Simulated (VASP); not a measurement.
All values below come from revTPSS meta-GGA, VASP's PBE PAW potentials (set 64) (plane waves; VASP 6.6.1).

VASP input:

POSCAR:
```
Mg2Si
1
    0.0000000000     3.1702507277     3.1702507277
    3.1702507277    -0.0000000000     3.1702507277
    3.1702507277     3.1702507277     0.0000000000
Mg Si
2 1
Direct
  0.2500000000   0.2500000000   0.2500000000
  0.7500000000   0.7500000000   0.7500000000
  1.0000000000   1.0000000000   1.0000000000
```

KPOINTS:
```
Automatic mesh
0
Gamma
7 7 7
```

**KPOINTS_OPT**
```
k-points along high-symmetry lines
10
Line-mode
Reciprocal
  0.000000   0.000000   0.000000 ! GAMMA
  0.500000   0.000000   0.500000 ! X

  0.500000   0.000000   0.500000 ! X
  0.625000   0.250000   0.625000 ! U

  0.375000   0.375000   0.750000 ! K
  0.000000   0.000000   0.000000 ! GAMMA

  0.000000   0.000000   0.000000 ! GAMMA
  0.500000   0.500000   0.500000 ! L

  0.500000   0.500000   0.500000 ! L
  0.500000   0.250000   0.750000 ! W

  0.500000   0.250000   0.750000 ! W
  0.500000   0.000000   0.500000 ! X
```

### INCAR
```
SYSTEM = Mg2Si
PREC = Accurate; ENCUT = 520; LREAL = .FALSE.
LASPH = .TRUE.
EDIFF = 1E-7; NELM = 100; ALGO = Normal
LMIXTAU = .TRUE.
ISMEAR = -5
METAGGA = RTPSS
ISIF = 2
LWAVE = .FALSE.; LCHARG = .FALSE.; LORBIT = 11
NEDOS = 601
LEFG = .TRUE.
```

POTCAR, in this order: Mg Si (PBE.64 set). Program: vasp_std.

The run wrote:

**OSZICAR**
```
       N       E                     dE             d eps       ncg     rms          rms(c)
DAV:   1     0.590242765716E+01    0.59024E+01   -0.30997E+03   320   0.824E+02
DAV:   2    -0.120837862445E+02   -0.17986E+02   -0.17917E+02   472   0.102E+02
DAV:   3    -0.125759105245E+02   -0.49212E+00   -0.49273E+00   480   0.180E+01
DAV:   4    -0.125793041759E+02   -0.33937E-02   -0.33937E-02   528   0.147E+00
DAV:   5    -0.125793117033E+02   -0.75274E-05   -0.75166E-05   520   0.730E-02    0.492E+00
DAV:   6    -0.133641803327E+02   -0.78487E+00   -0.38842E+00   320   0.288E+01    0.332E+00
DAV:   7    -0.130587485684E+02    0.30543E+00   -0.11074E+00   336   0.895E+00    0.570E-01
DAV:   8    -0.132606980453E+02   -0.20195E+00   -0.42930E-01   320   0.908E+00    0.563E-01
DAV:   9    -0.132855762404E+02   -0.24878E-01   -0.12337E-01   320   0.563E+00    0.330E-01
DAV:  10    -0.133242524159E+02   -0.38676E-01   -0.50019E-02   320   0.309E+00    0.113E-01
DAV:  11    -0.133253673321E+02   -0.11149E-02   -0.16961E-02   376   0.161E+00    0.112E-01
DAV:  12    -0.133269899443E+02   -0.16226E-02   -0.23144E-03   320   0.534E-01    0.432E-02
DAV:  13    -0.133280626071E+02   -0.10727E-02   -0.12102E-03   376   0.278E-01    0.134E-02
DAV:  14    -0.133282365845E+02   -0.17398E-03   -0.10753E-04   416   0.161E-01    0.164E-02
DAV:  15    -0.133282233276E+02    0.13257E-04   -0.34409E-06   408   0.306E-02    0.169E-02
DAV:  16    -0.133282397109E+02   -0.16383E-04   -0.23162E-05   320   0.417E-02    0.198E-03
DAV:  17    -0.133282416537E+02   -0.19429E-05   -0.26661E-06   424   0.213E-02    0.192E-03
DAV:  18    -0.133282416556E+02   -0.19107E-08   -0.12846E-08   280   0.928E-04
   1 F= -.13328242E+02 E0= -.13328242E+02  d E =0.000000E+00
       N       E                     dE             ncg
       N       E                     dE             ncg
       N       E                     dE             ncg
```

OUTCAR:
```
------------------------ aborting loop because EDIFF is reached ----------------------------------------
  FORCE on cell =-STRESS in cart. coord.  units (eV):
  Direction    XX          YY          ZZ          XY          YZ          ZX
  --------------------------------------------------------------------------------------
  Total       -0.0109878     -0.0109878     -0.0109878      0.0000000     -0.0000000      0.0000000
  in kB       -0.2762546     -0.2762546     -0.2762546      0.0000000     -0.0000000      0.0000000
  external PRESSURE =      -0.2762546 kB  Pullay stress =       0.0000000 kB
  volume of cell :       63.73
      direct lattice vectors                 reciprocal lattice vectors
     0.000000000  3.170250728  3.170250728    -0.157716232  0.157716232  0.157716232
     3.170250728  0.000000000  3.170250728     0.157716232 -0.157716232  0.157716232
     3.170250728  3.170250728  0.000000000     0.157716232  0.157716232 -0.157716232
 POSITION                                       TOTAL-FORCE (eV/Angst)
 -----------------------------------------------------------------------------------
      1.58513      1.58513      1.58513         0.000000     -0.000000     -0.000000
      4.75538      4.75538      4.75538        -0.000000      0.000000      0.000000
      0.00000      0.00000      0.00000        -0.000000     -0.000000     -0.000000
 -----------------------------------------------------------------------------------
    total drift:                                0.000000      0.000000      0.000000
  FREE ENERGIE OF THE ION-ELECTRON SYSTEM (eV)
  ---------------------------------------------------
  free  energy   TOTEN  =       -13.3282416556 eV

  energy  without entropy=      -13.3282416556  energy(sigma->0) =      -13.32824166

 total charge

# of ion       s       p       d       tot
------------------------------------------
    1        0.175   0.139   0.024   0.338
    2        0.175   0.139   0.024   0.338
    3        0.767   0.979   0.000   1.746
--------------------------------------------------
tot          1.118   1.257   0.047   2.422

 Electric field gradients after diagonalization (V/A^2)
 (convention: |V_zz| > |V_xx| > |V_yy|)
----------------------------------------------------------------------
 ion       V_xx      V_yy      V_zz     asymmetry (V_yy - V_xx)/ V_zz
----------------------------------------------------------------------
   1       0.000     0.000    -0.000       0.000
   2       0.000     0.000    -0.000       0.000
   3      -0.000    -0.000     0.000       0.000
```
(Selected blocks of OUTCAR.)

The compound is Mg2Si in the antifluorite structure. It was relaxed first.
